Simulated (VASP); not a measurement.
# AlBAs2 (P-4m2) in VASP: a series of runs, part 2 of 2

VASP 6.6.1.

## (4) Single point, PBE

Input file INCAR:

```
SYSTEM = AlBAs2
  ALGO = Normal
  EDIFF = 1E-6
  ENCUT = 500
  GGA = PE
  GGA_COMPAT = .False.
  ISIF = 2
  ISMEAR = 0
  LASPH = .True.
  LCHARG = .True.
  LELF = .True.
  LREAL = .False.
  LVHAR = .True.
  LWAVE = .False.
  NBANDS = 16
  NELM = 120
  PREC = Accurate
  SIGMA = 0.01
```

Input file KPOINTS:

```
k-points
0
Gamma
  6 6 4
  0 0 0
```

Input file POSCAR:

```
AlBAs2
1.0
    3.6608835458      0.0000000000      0.0000000000
    0.0000000000      3.6608835458      0.0000000000
    0.0000000000      0.0000000000      5.4129837943
B As Al
1 2 1
Direct
    0.0000000000      0.0000000000      0.0000000000
    0.0000000000      0.5000000000      0.2128693900
    0.5000000000      0.0000000000      0.7871306100
    0.5000000000      0.5000000000      0.5000000000
```

Potentials or basis: VASP PAW PBE potentials, release 64 (B, As, Al).

On the command line:

```
$ cat potpaw_PBE.64/B/POTCAR potpaw_PBE.64/As/POTCAR potpaw_PBE.64/Al/POTCAR > POTCAR
$ mpirun -np 1 vasp_std > vasp.out
```

OUTCAR:

```text
SYSTEM = AlBAs2
   EDIFF = 1E-6
   ENCUT = 500
   GGA = PE
   ISIF = 2
   ISMEAR = 0
   LASPH = .True.
   LREAL = .False.
   NELM = 120
   PREC = Accurate

 ion  position               nearest neighbor table
   1  0.000  0.000  0.000-   2 2.16   3 2.16   2 2.16   3 2.16
   2  0.000  0.500  0.213-   1 2.16   1 2.16   4 2.40   4 2.40
   3  0.500  0.000  0.787-   1 2.16   1 2.16   4 2.40   4 2.40
   4  0.500  0.500  0.500-   2 2.40   3 2.40   3 2.40   2 2.40

[... 657 lines left out ...]
  Direction    XX          YY          ZZ          XY          YZ          ZX
  --------------------------------------------------------------------------------------
  -------------------------------------------------------------------------------------
  Total        0.9341514      0.9341514      1.0499507      0.0000000      0.0000000      0.0000000
  in kB       20.6309527     20.6309527     23.1884086      0.0000000      0.0000000      0.0000000
  external PRESSURE =      21.4834380 kB  Pullay stress =       0.0000000 kB

 VOLUME and BASIS-vectors are now :
 -----------------------------------------------------------------------------
  energy-cutoff  :      500.00
  volume of cell :       72.55
      direct lattice vectors                 reciprocal lattice vectors
     3.660883546  0.000000000  0.000000000     0.273158102  0.000000000  0.000000000
     0.000000000  3.660883546  0.000000000     0.000000000  0.273158102  0.000000000
     0.000000000  0.000000000  5.412983794     0.000000000  0.000000000  0.184740993

 POSITION                                       TOTAL-FORCE (eV/Angst)
 -----------------------------------------------------------------------------------
      0.00000      0.00000      0.00000         0.000000      0.000000      0.000000
      0.00000      1.83044      1.15226         0.000000     -0.000000     -0.141236
      1.83044      0.00000      4.26073        -0.000000      0.000000      0.141236
      1.83044      1.83044      2.70649         0.000000     -0.000000      0.000000
 -----------------------------------------------------------------------------------
    total drift:                               -0.000000      0.000000      0.000000

  FREE ENERGIE OF THE ION-ELECTRON SYSTEM (eV)
  ---------------------------------------------------
  free  energy   TOTEN  =       -19.9075082727 eV

  energy  without entropy=      -19.9075082727  energy(sigma->0) =      -19.90750827
```

OSZICAR:

```text
N       E                     dE             d eps       ncg     rms          rms(c)
DAV:   1     0.360385525679E+02    0.36039E+02   -0.60571E+03   960   0.819E+02
DAV:   2    -0.175735300814E+02   -0.53612E+02   -0.48360E+02  1280   0.126E+02
DAV:   3    -0.203194775612E+02   -0.27459E+01   -0.27311E+01  1232   0.290E+01
DAV:   4    -0.203400217469E+02   -0.20544E-01   -0.20541E-01  1192   0.297E+00
DAV:   5    -0.203403246251E+02   -0.30288E-03   -0.30286E-03  1304   0.376E-01    0.499E+00
DAV:   6    -0.199911811396E+02    0.34914E+00   -0.23628E-01  1128   0.319E+00    0.288E+00
DAV:   7    -0.199073427299E+02    0.83838E-01   -0.16714E-01  1232   0.218E+00    0.930E-01
DAV:   8    -0.199065278071E+02    0.81492E-03   -0.19027E-02  1216   0.803E-01    0.198E-01
DAV:   9    -0.199073006332E+02   -0.77283E-03   -0.20743E-03  1104   0.282E-01    0.660E-02
DAV:  10    -0.199074557671E+02   -0.15513E-03   -0.29146E-04  1264   0.910E-02    0.297E-02
DAV:  11    -0.199075063381E+02   -0.50571E-04   -0.57361E-05  1136   0.470E-02    0.839E-03
DAV:  12    -0.199075079855E+02   -0.16473E-05   -0.36368E-06  1232   0.127E-02    0.330E-03
DAV:  13    -0.199075082727E+02   -0.28724E-06   -0.10487E-06   880   0.648E-03
   1 F= -.19907508E+02 E0= -.19907508E+02  d E =-.277973E-35
```

stdout:

```text
POSCAR found type information on POSCAR B AsAl
 POSCAR found :  3 types and       4 ions
 scaLAPACK will be used
 LDA part: xc-table for (Slater+PW92), standard interpolation
 POSCAR, INCAR and KPOINTS ok, starting setup
 FFT: planning ... GRIDC
 FFT: planning ... GRID_SOFT
 FFT: planning ... GRID
 WAVECAR not read
 entering main loop
```

Wall time 72 s (1 thread of Intel Xeon 8259CL, shared host); peak memory 0.16 GiB.

What came out:

* Free energy: -19.9075 eV
* Pressure: 2.1 GPa
* Largest force: 0.141 eV/Å
* Band gap on the k mesh: 0.69 eV (least direct gap 0.72 eV)

Forces on the atoms (eV/Å):
```
B    0.000  0.000  0.000
As   0.000  0.000 -0.141
As   0.000  0.000  0.141
Al   0.000  0.000  0.000
```

Levels at points of the mesh, in eV from the valence-band top:
```tsv
k point	band 4	band 5	band 6	band 7	band 8	band 9	band 10	band 11	band 12	band 13
(0.00, 0.00, 0.00)	-3.56	-3.56	-0.47	0.00	0.00	0.72	0.78	3.09	3.22	3.25
(0.50, 0.00, 0.00)	-5.21	-4.72	-3.94	-2.53	-0.73	2.01	3.66	4.15	4.96	5.56
(0.50, 0.50, 0.00)	-6.18	-3.89	-3.56	-3.56	-2.91	0.86	0.86	1.20	1.49	8.75
(0.00, 0.00, 0.50)	-3.97	-3.24	-3.24	-1.08	-1.08	1.12	1.52	3.38	4.26	5.35
(0.50, 0.00, 0.50)	-7.03	-2.47	-1.81	-1.74	-0.64	0.69	2.32	3.38	4.08	4.27
(0.50, 0.50, 0.50)	-5.46	-4.58	-4.52	-4.23	-4.23	3.91	3.91	4.00	5.20	5.29
```

Caveat: semilocal functionals underestimate gaps, and a narrow one can read as zero. A k mesh can miss the band edges.

## (5) The runs side by side

| level | potentials or basis | k mesh | gap on the mesh (eV) | pressure (GPa) | largest force (eV/Å) |
| --- | --- | --- | --- | --- | --- |
| PBE | VASP PAW PBE potentials, release 64 (B, As, Al) | 4 × 4 × 2 | 0.69 | 2.4 | 0.17 |
| LDA | VASP PAW LDA potentials, release 64 (B, As, Al) | 4 × 4 × 2 | 0.62 | -2.4 | 0.20 |
| PBE | VASP PAW PBE potentials, release 64 (B, As, Al) | 6 × 6 × 4 | 0.69 | 2.1 | 0.14 |

Alike in all rows: task single point; no spin polarisation; cell as given; cutoff (eV) 500; smearing gaussian 0.01 eV.

Caveats: some runs use coarse meshes; semilocal functionals underestimate gaps, and a narrow one can read as zero.

Absolute energies hang on the potentials; compare differences alone.
